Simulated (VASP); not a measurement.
The input files of a VASP run:

### INCAR
```
SYSTEM = SnS2
PREC = Accurate
ENCUT = 400
EDIFF = 1E-6
NELM = 100
ALGO = Normal
LREAL = .FALSE.
LASPH = .TRUE.
ISMEAR = 0
SIGMA = 0.05
LMAXMIX = 4
LWAVE = .FALSE.
LCHARG = .FALSE.
ISIF = 2
METAGGA = R2SCAN
LEPSILON = .TRUE.
```

### POSCAR
```
SnS2
1
    1.8615000000    -3.2242130000     0.0000000000
    1.8615000000     3.2242130000     0.0000000000
    0.0000000000     0.0000000000     6.0180000000
Sn S
1 2
Direct
  0.0000000000   0.0000000000   0.0000000000
  0.3333330000   0.6666670000   0.2500000000
  0.6666670000   0.3333330000   0.7500000000
```

**KPOINTS**
```
Automatic mesh
0
Gamma
5 5 3
0 0 0
```

POTCAR, in this order: Sn_d S (PBE.64 set). Program: vasp_std.

The run wrote:

standard output:
```
 POSCAR found type information on POSCAR SnS
 POSCAR found :  2 types and       3 ions
 Reading from existing POTCAR
 Reading from existing POTCAR

 -----------------------------------------------------------------------------
|                                                                             |
|               ----> ADVICE to this user running VASP <----                  |
|                                                                             |
|     You enforced a specific xc type in the INCAR file but a different       |
|     type was found in the POTCAR file.                                      |
|     I HOPE YOU KNOW WHAT YOU ARE DOING!                                     |
|                                                                             |
 -----------------------------------------------------------------------------

 LDA part: xc-table for (None), standard interpolation
 POSCAR, INCAR and KPOINTS ok, starting setup
 WAVECAR not read
 entering main loop
       N       E                     dE             d eps       ncg     rms          rms(c)
DAV:   1     0.144497651154E+03    0.14450E+03   -0.11378E+04   408   0.154E+03
DAV:   2    -0.281294581542E+02   -0.17263E+03   -0.16907E+03   466   0.354E+02
DAV:   3    -0.464604246270E+02   -0.18331E+02   -0.17416E+02   489   0.115E+02
DAV:   4    -0.472289003743E+02   -0.76848E+00   -0.76785E+00   517   0.226E+01
DAV:   5    -0.472487780640E+02   -0.19878E-01   -0.19874E-01   636   0.370E+00    0.842E+00
DAV:   6    -0.421318489594E+02    0.51169E+01   -0.19724E+00   502   0.228E+01    0.676E+00
DAV:   7    -0.421478120057E+02   -0.15963E-01   -0.29636E-01   514   0.357E+00    0.252E+00
DAV:   8    -0.421559641010E+02   -0.81521E-02   -0.20657E-02   493   0.156E+00    0.541E-01
DAV:   9    -0.421570416025E+02   -0.10775E-02   -0.34315E-03   515   0.480E-01    0.116E-01
DAV:  10    -0.421570628495E+02   -0.21247E-04   -0.32320E-04   586   0.184E-01    0.786E-02
DAV:  11    -0.421571069862E+02   -0.44137E-04   -0.67403E-05   457   0.701E-02    0.203E-02
DAV:  12    -0.421571194808E+02   -0.12495E-04   -0.12747E-05   537   0.333E-02    0.116E-02
DAV:  13    -0.421571210576E+02   -0.15768E-05   -0.22758E-06   396   0.158E-02    0.152E-03
DAV:  14    -0.421571208829E+02    0.17468E-06   -0.24801E-07   249   0.516E-03
   1 F= -.42157121E+02 E0= -.42157121E+02  d E =-.181405E-12

 -----------------------------------------------------------------------------
|                                                                             |
|     EEEEEEE  RRRRRR   RRRRRR   OOOOOOO  RRRRRR      ###     ###     ###     |
|     E        R     R  R     R  O     O  R     R     ###     ###     ###     |
|     E        R     R  R     R  O     O  R     R     ###     ###     ###     |
|     EEEEE    RRRRRR   RRRRRR   O     O  RRRRRR       #       #       #      |
|     E        R   R    R   R    O     O  R   R                               |
|     E        R    R   R    R   O     O  R    R      ###     ###     ###     |
|     EEEEEEE  R     R  R     R  OOOOOOO  R     R     ###     ###     ###     |
|                                                                             |
|     You have switched on METAGGA and linear-response routines. This         |
|     combination is currently not supported. If you have selected            |
|     LEPSILON=.TRUE., you can try using LCALCEPS=.TRUE. instead. In all      |
|     other cases, VASP will stop. SOOO sorry...                              |
|                                                                             |
|       ---->  I REFUSE TO CONTINUE WITH THIS SICK JOB ... BYE!!! <----       |
|                                                                             |
 -----------------------------------------------------------------------------
```

Q: From input and log, find the fault in this run and mend it.

A: The cause: LEPSILON was set with a meta-GGA. VASP stops with an error: You have switched on METAGGA and linear-response routines. This combination is currently not supported. If you have selected LEPSILON=.TRUE., you can try using LCALCEPS=.TRUE. instead. In all other cases, VASP will stop. SOOO sorry... ----> I REFUSE TO CONTINUE WITH THIS SICK JOB ... BYE!!! <---- To mend it, use a GGA with LEPSILON, or finite fields (LCALCEPS) with the meta-GGA. The plain static run on this cell (PBE GGA, plane waves, VASP's PBE PAW potentials (set 64)) converges, and its OSZICAR ends with
```
   1 F= -.13158627E+02 E0= -.13158627E+02  d E =-.156394E-12
```

The compound is SnS2 in the 1T layered structure. The cell was not relaxed at this level.
